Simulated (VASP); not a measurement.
Level of theory: PBE GGA, VASP's PBE PAW potentials (set 64) (plane waves; VASP).

Input for VASP

KPOINTS:
```
Automatic mesh
0
G
4 5 1
```

File POSCAR:
```
AlP(110) slab
1
    5.5055671574     0.0000000000     0.0000000000
    0.0000000000     3.8930238458     0.0000000000
    0.0000000000     0.0000000000    26.8042560357
Al P
6 6
Direct
  0.9425449133   0.0000000000   0.6646655176
  0.5191277739   0.5000000000   0.6127032635
  0.0158841218   0.0000000000   0.5349029097
  0.5158841218   0.5000000000   0.4650970903
  0.0191277739   0.0000000000   0.3872967365
  0.4425449133   0.5000000000   0.3353344824
  0.2682826083   0.0000000000   0.6081584607
  0.7408893576   0.5000000000   0.6887728557
  0.2632712250   0.0000000000   0.4621943547
  0.7632712250   0.5000000000   0.5378056453
  0.2408893576   0.0000000000   0.3112271443
  0.7682826083   0.5000000000   0.3918415393
```

### INCAR
```
SYSTEM = AlP(110) slab
PREC = Normal
ENCUT = 400
EDIFF = 1E-6
NELM = 100
ALGO = Normal
LREAL = .FALSE.
LASPH = .TRUE.
ISMEAR = 0
SIGMA = 0.05
GGA = PE
LWAVE = .FALSE.
LCHARG = .FALSE.
NELMIN = 4
LDIPOL = .TRUE.
IDIPOL = 3
DIPOL = 0.5 0.5 0.5
LVHAR = .TRUE.
LORBIT = 11
```

POTCAR, in this order: Al P (PBE.64 set). Program: vasp_std. Read from the step before: WAVECAR.

Output

### OSZICAR
```
       N       E                     dE             d eps       ncg     rms          rms(c)
DAV:   1    -0.598519042913E+02   -0.59852E+02   -0.64670E-05   680   0.338E-02    0.845E-03
DAV:   2    -0.598518979281E+02    0.63632E-05   -0.24938E-05   642   0.254E-02    0.877E-03
DAV:   3    -0.598518975892E+02    0.33887E-06   -0.61940E-06   724   0.855E-03    0.704E-03
DAV:   4    -0.598518977146E+02   -0.12540E-06   -0.58381E-07   370   0.403E-03
   1 F= -.59851898E+02 E0= -.59851898E+02  d E =-.381142E-11
```

File OUTCAR:
```
------------------------ aborting loop because EDIFF is reached ----------------------------------------
  FORCE on cell =-STRESS in cart. coord.  units (eV):
  Direction    XX          YY          ZZ          XY          YZ          ZX
  --------------------------------------------------------------------------------------
  Total       -1.2378333     -2.2945634     -0.3482544      0.0000000      0.0000000      0.0000000
  in kB       -3.4520721     -6.3990832     -0.9712127      0.0000000      0.0000000      0.0000000
  external PRESSURE =      -3.6074560 kB  Pullay stress =       0.0000000 kB
  volume of cell :      574.50
      direct lattice vectors                 reciprocal lattice vectors
     5.505567157  0.000000000  0.000000000     0.181634330  0.000000000  0.000000000
     0.000000000  3.893023846  0.000000000     0.000000000  0.256869734  0.000000000
     0.000000000  0.000000000 26.804256036     0.000000000  0.000000000  0.037307508
 POSITION                                       TOTAL-FORCE (eV/Angst)
 -----------------------------------------------------------------------------------
      5.18924      0.00000     17.81586         0.009288      0.000000     -0.023548
      2.85809      1.94651     16.42306        -0.014513      0.000000     -0.009424
      0.08745      0.00000     14.33767        -0.005075      0.000000      0.013525
      2.84023      1.94651     12.46658        -0.005075      0.000000     -0.013525
      0.10531      0.00000     10.38120        -0.014513      0.000000      0.009424
      2.43646      1.94651      8.98839         0.009288      0.000000      0.023548
      1.47705      0.00000     16.30124         0.000089      0.000000      0.017964
      4.07902      1.94651     18.46204         0.007354      0.000000     -0.018236
      1.44946      0.00000     12.38878         0.002858      0.000000     -0.002619
      4.20224      1.94651     14.41548         0.002858      0.000000      0.002619
      1.32623      0.00000      8.34221         0.007354      0.000000      0.018236
      4.22983      1.94651     10.50302         0.000089      0.000000     -0.017964
 -----------------------------------------------------------------------------------
    total drift:                                0.000979      0.000000      0.000002
  FREE ENERGIE OF THE ION-ELECTRON SYSTEM (eV)
  ---------------------------------------------------
  free  energy   TOTEN  =       -59.8518977146 eV

  energy  without entropy=      -59.8518977146  energy(sigma->0) =      -59.85189771

 total charge

# of ion       s       p       d       tot
------------------------------------------
    1        0.429   0.340   0.000   0.770
    2        0.391   0.371   0.000   0.762
    3        0.394   0.372   0.000   0.766
    4        0.394   0.372   0.000   0.766
    5        0.391   0.371   0.000   0.762
    6        0.429   0.340   0.000   0.770
    7        1.014   1.574   0.000   2.587
    8        1.051   1.490   0.000   2.541
    9        1.012   1.569   0.000   2.581
   10        1.012   1.569   0.000   2.581
   11        1.051   1.490   0.000   2.541
   12        1.014   1.574   0.000   2.587
--------------------------------------------------
tot          8.582  11.431   0.000  20.013
```
(Selected blocks of OUTCAR.)

The cell is a thin slab with vacuum, built from AlP (zinc blende): (110) face.
